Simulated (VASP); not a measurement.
Calculation: PBEsol GGA, VASP's PBE PAW potentials (set 64) (plane waves; VASP). For the alloy's cell: Run with 400 eV cut-off, 5×5×5 Γ-centred mesh, tetrahedra with Blöchl corrections, potentials Ga_d P As.

```
end member          E (eV/atom)  V (Å³/atom)  gap (eV)
------------------  -----------  -----------  --------
GaAs (zinc blende)      -4.5444        22.63      0.44
GaP (zinc blende)       -4.9607        20.04      1.45
```

An ordered cell with a fraction 0.50 of the second end member relaxes to

Space group P-4m2 (No. 115); a = b = 3.9217 Å, c = 5.5437 Å, α = β = γ = 90.00°

| atom | site | symmetry | x | y | z |
|---|---|---|---|---|---|
| Ga | 2g | 2mm. | 0.0000 | 0.5000 | 0.2589 |
| P | 1c | -4m2 | 0.5000 | 0.5000 | 0.5000 |
| As | 1a | -4m2 | 0.0000 | 0.0000 | 0.0000 |
(The calculation used a cell of 8 atoms; values per cell refer to that cell.)

Estimate the mixing energy, the deviation from a linear volume and the gap.

Its energy is -4.7446 eV/atom, so the mixing energy is 8 meV/atom. The volume of 21.32 Å³/atom lies -0.1 % from the linear mean. The cell is gapped, 1.05 eV.
